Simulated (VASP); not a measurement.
# Mo8Cl in VASP: further runs, part 2 of 2

VASP 6.6.1. The steps go on from the part before.

### Step 3. Single point, PBE+D3(BJ)

File INCAR:

```
PREC = Accurate ; ENCUT = 400
EDIFF = 1E-6 ; ISMEAR = -1
SIGMA = 0.05 ; LREAL = F
LASPH = T ; NELM = 120
ALGO = Normal ; ISIF = 2
LWAVE = F ; LCHARG = F
GGA = PE ; IVDW = 12
NBANDS = 134 ; GGA_COMPAT = F
NELMDL = -8
```

File KPOINTS:

```
Automatic mesh
0
Gamma
  3 3 1
```

File POSCAR:

```
Mo8Cl
1.0
    6.3000000000      0.0000000000      0.0000000000
    3.1500000000      4.4547730000      0.0000000000
    0.0000000000      0.0000000000     19.6821590000
Mo Cl
16 2
Direct
   -0.2500015152      0.5000030305      0.0508074343
    0.2499984848      0.5000030305      0.0508074343
   -0.2500030305      1.0000060609      0.0508074343
    0.2499969695      1.0000060609      0.0508074343
    0.0034286280     -0.0022223355      0.1607648836
    0.5032084777     -0.0143217174      0.1569492453
   -0.0000695195      0.5009009438      0.1663943473
    0.5332839583      0.4905749406      0.1592660643
   -0.2369707933      0.5087352375      0.2785619200
    0.2691455144      0.5124391299      0.2719010653
   -0.2425099285      1.0095912856      0.2733389157
    0.2708326084      0.9881760530      0.2757217844
    0.0351856759     -0.0192602406      0.3950379631
    0.5297578835      0.0068016934      0.3867360283
    0.0355825527      0.4444221961      0.3839517809
    0.5224328663      0.4922136324      0.3845919546
    0.3183912067     -0.2199887626      0.4976943840
   -0.1618658300      0.7563348346      0.4835495943
```

Potentials or basis: VASP PAW PBE potentials, release 64 (Mo_sv, Cl).

On the command line:

```sh
$ cat potpaw_PBE.64/Mo_sv/POTCAR potpaw_PBE.64/Cl/POTCAR > POTCAR
$ mpirun -np 1 vasp_std > vasp.out
```

OUTCAR:

```text
PREC = Accurate
   ENCUT = 400
   EDIFF = 1E-6
   ISMEAR = -1
   LREAL = F
   LASPH = T
   NELM = 120
   ISIF = 2
   GGA = PE
   IVDW = 12
   NELMDL = -8
 IVDW          = 12

 ion  position               nearest neighbor table
   1  0.750  0.500  0.051-   8 2.55   4 2.73   3 2.73   3 2.73   4 2.73   7 2.77   6 3.01   5 3.11
                             2 3.15   2 3.15
   2  0.250  0.500  0.051-   3 2.73   4 2.73   4 2.73   3 2.73   8 2.76   7 2.77   5 3.10   6 3.10
                             1 3.15   1 3.15
   3  0.750  0.000  0.051-   6 2.63   5 2.69   2 2.73   1 2.73   1 2.73   2 2.73   8 3.06   4 3.15
                             4 3.15   7 3.18
   4  0.250  0.000  0.051-   6 2.60   5 2.67   1 2.73   2 2.73   2 2.73   1 2.73   8 3.12   3 3.15
                             3 3.15   7 3.19
   5  0.003  0.998  0.161-   8 2.61   4 2.67  11 2.68   3 2.69   7 2.73   7 2.73  12 2.80   8 2.85
                            10 3.08   2 3.10   6 3.11   1 3.11   6 3.19   9 3.25
   6  0.503  0.986  0.157-   8 2.60   4 2.60   3 2.63   7 2.70  12 2.75   7 2.77  11 2.84   8 2.87
                             1 3.01   2 3.10   5 3.11   5 3.19   9 3.20  10 3.26
   7  1.000  0.501  0.166-   9 2.65   6 2.70  10 2.70   5 2.73   5 2.73   2 2.77   1 2.77   6 2.77
                             8 2.98  11 3.09  12 3.14   3 3.18   4 3.19   8 3.33
[... 232 lines left out ...]
      6     -57.1659      2.00000
[... 659 lines left out ...]
    130       4.7744      0.00000
    131       4.9371      0.00000
 [bands above 131 left out]

------------------------ aborting loop because EDIFF is reached ----------------------------------------

 Edisp (eV)   -9.19650

 E8    (eV) :    -4.4079

  FORCE on cell =-STRESS in cart. coord.  units (eV):
  Direction    XX          YY          ZZ          XY          YZ          ZX
  --------------------------------------------------------------------------------------
  -------------------------------------------------------------------------------------
  Total     -12.42732   -20.20782    -6.30106    -0.23816     2.57773    -0.21601
  in kB     -36.04533   -58.61261   -18.27619    -0.69077     7.47670    -0.62654
  external pressure =      -37.64 kB  Pullay stress =        0.00 kB

 VOLUME and BASIS-vectors are now :
 -----------------------------------------------------------------------------
  energy-cutoff  :      400.00
  volume of cell :      552.38
      direct lattice vectors                 reciprocal lattice vectors
     6.300000000  0.000000000  0.000000000     0.158730159 -0.112239165  0.000000000
     3.150000000  4.454773000  0.000000000     0.000000000  0.224478329  0.000000000
     0.000000000  0.000000000 19.682159000     0.000000000  0.000000000  0.050807434

 POSITION                                       TOTAL-FORCE (eV/Angst)
 -----------------------------------------------------------------------------------
      6.30000      2.22740      1.00000         0.227586     -0.072956     -0.280135
      3.15000      2.22740      1.00000        -0.023126      0.077581      0.462876
      4.72500      0.00003      1.00000         0.093154     -0.368084      0.087264
      1.57500      0.00003      1.00000        -0.103510     -0.154461      0.123018
      3.16460      4.44487      3.16420         0.601607     -0.222265     -0.110244
      6.27510      4.39097      3.08910         1.041488      1.198545      1.090693
[... 10 lines left out ...]
      4.46290      3.47477      9.79570         0.286623     -0.247713     -0.621173
      7.66270      3.36930      9.51730         0.228883      0.328011      0.042320
 -----------------------------------------------------------------------------------
    total drift:                               -0.000775      0.000366     -0.000667

  FREE ENERGIE OF THE ION-ELECTRON SYSTEM (eV)
  ---------------------------------------------------
  free  energy   TOTEN  =      -182.3476226857 eV

  energy  without entropy=     -182.2325729664  energy(sigma->0) =     -182.29009783
```

It took 16 min on 1 thread of Intel Xeon Platinum 8375C at 2.90GHz (Ice Lake), shared host; peak memory 0.54 GiB.

What came out:

- Free energy: -182.3476 eV
- Largest force: 2.333 eV/Å
- Band gap on the k mesh: zero (bands 119 and 120 overlap by 1.10 eV)
- Dispersion energy per atom: -0.511 eV

Forces in eV/Å, atoms in the order of the input:
```
Mo   0.228 -0.073 -0.280
Mo  -0.023  0.078  0.463
Mo   0.093 -0.368  0.087
Mo  -0.104 -0.154  0.123
Mo   0.602 -0.222 -0.110
Mo   1.041  1.199  1.091
Mo   1.084 -0.283 -1.575
Mo  -2.316  0.227  0.173
Mo  -0.015 -0.902 -0.513
Mo  -0.988 -0.822  1.236
Mo   0.186 -0.398  0.576
Mo   0.027  0.681 -0.409
Mo  -0.337  0.623 -0.239
Mo  -0.140  0.569 -0.312
Mo   0.522  0.109  0.029
Mo  -0.377 -0.342  0.239
Cl   0.287 -0.248 -0.621
Cl   0.229  0.328  0.042
```

Levels at points of the mesh, in eV from the Fermi level:
```
           k point  band 116  band 117  band 118  band 119  band 120  band 121  band 122  band 123
(0.00, 0.00, 0.00)      0.56      0.71      0.85      0.91      0.97      1.06      1.13      1.22
```

Caveat: the k points lie up to 0.41 Å⁻¹ apart, too coarse for converged energies and pressures of a metal; the atoms stand as in a frame of molecular dynamics.
